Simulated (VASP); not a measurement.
Method: r2SCAN meta-GGA, VASP's PBE PAW potentials (set 64) (plane waves; VASP).

The input files of a VASP run:

File KPOINTS:
```
K-points
0
Gamma
8 8 8
0 0 0
```

### POSCAR
```
SrF2
1
    0.0000000000     2.8977269905     2.8977269905
    2.8977269905     0.0000000000     2.8977269905
    2.8977269905     2.8977269905     0.0000000000
Sr F
1 2
Direct
  0.0000000000   0.0000000000   0.0000000000
  0.2500000000   0.2500000000   0.2500000000
  0.7500000000   0.7500000000   0.7500000000
```

**INCAR**
```
SYSTEM = SrF2
PREC = Accurate
ENCUT = 520
EDIFF = 1E-7
NELM = 100
ALGO = Normal
LREAL = .FALSE.
LASPH = .TRUE.
ISMEAR = 0
SIGMA = 0.01
METAGGA = R2SCAN
LMIXTAU = .TRUE.
LMAXMIX = 4
LWAVE = .FALSE.
LCHARG = .FALSE.
LOPTICS = .TRUE.
LPEAD = .TRUE.
NBANDS = 48
NEDOS = 1001
CSHIFT = 0.1
```

POTCAR, in this order: Sr_sv F (PBE.64 set). Program: vasp_std.

Question: Predict the energy per atom (σ→0), band gap (on the k-mesh).

Answer: 
```json
{
 "energy per atom (σ→0)": "-1094.0 kJ/mol of atoms",
 "band gap (on the k-mesh)": "7.57 eV"
}
```

### OSZICAR
```
...
DAV:  19    -0.340160460409E+02   -0.10163E-04   -0.38768E-06  3208   0.104E-02    0.805E-03
DAV:  20    -0.340160490138E+02   -0.29730E-05   -0.75835E-07  3112   0.417E-03    0.611E-03
DAV:  21    -0.340160502937E+02   -0.12798E-05   -0.23309E-07  3008   0.248E-03    0.261E-03
DAV:  22    -0.340160505132E+02   -0.21954E-06   -0.85832E-08  3192   0.147E-03    0.175E-03
DAV:  23    -0.340160506621E+02   -0.14887E-06   -0.29523E-08  2784   0.854E-04    0.486E-04
DAV:  24    -0.340160506231E+02    0.38958E-07   -0.35078E-09  1944   0.251E-04
   1 F= -.34016051E+02 E0= -.34016051E+02  d E =-.145854E-26
 imaginary and real dielectric function
```

The compound is SrF2 in the fluorite structure. It was relaxed first.
